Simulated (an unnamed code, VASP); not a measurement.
# LuAs in VASP and in the unnamed code

```
Lu As
1.0
     3.85549    0.00000    0.00000
     0.00000    3.85549    0.00000
     0.00000    0.00000   32.60328
Lu As
2 2
Cartesian
  0.0000 0.0000 15.0307
  1.9277 1.9277 17.5726
  1.9277 1.9277 14.7213
  0.0000 0.0000 17.8820
```

Alike in both runs: functional PBE; dispersion D3(BJ); k mesh 12 × 12 × 1; occupations gaussian, width 0.1 eV; no spin polarisation.

The unnamed code relaxed the structure, and its values are those at the end. VASP's run is a single point on that final structure, the one shown.

```csv
,VASP,unnamed code
version,VASP 6.6.1,unnamed code
potentials or method,"VASP PAW PBE potentials, release 64 (Lu, As)","scalar-relativistic, plane waves, PAW"
plane-wave cutoff (eV),520,420
valence electrons in the cell,60,80
```

|  | VASP | unnamed code | unnamed code less VASP |
| --- | --- | --- | --- |
| gap on the k mesh at the Fermi level (eV) | none | none | - |
| rms of the force components (eV/Å) | 0.014 | 0.001 | -0.0130 |
| work function, face that differs most (eV) | 3.85 | 3.86 | +0.005 |

A gap of «none» marks a metal or a gap that the smearing closes. The two sets of potentials don't hold the same shells in valence. The unnamed code warned: «stress_scf_threshold_loose».

Spin-orbit coupling is left out, which matters for the levels of Lu.

Time and hardware:

|  | VASP | unnamed code |
| --- | --- | --- |
| wall time | not given | 38 s |
| run on | 1 core | 8 threads |
| processor | AMD EPYC 9R45 (Zen 5) | Intel Xeon 6975P-C (Granite Rapids) |
| launch command | `mpirun -np 1 vasp_std > vasp.out` | `dft run input.yaml --threads 8 --pin off --max-ram 14336MiB --backend cpu --events-out ev --progress --plain --runs-dir out` |

Each time is that of a single run on a host shared with other jobs, which can slow it. The unnamed code's time covers its whole relaxation, of 6 steps. The unnamed code was a development build.
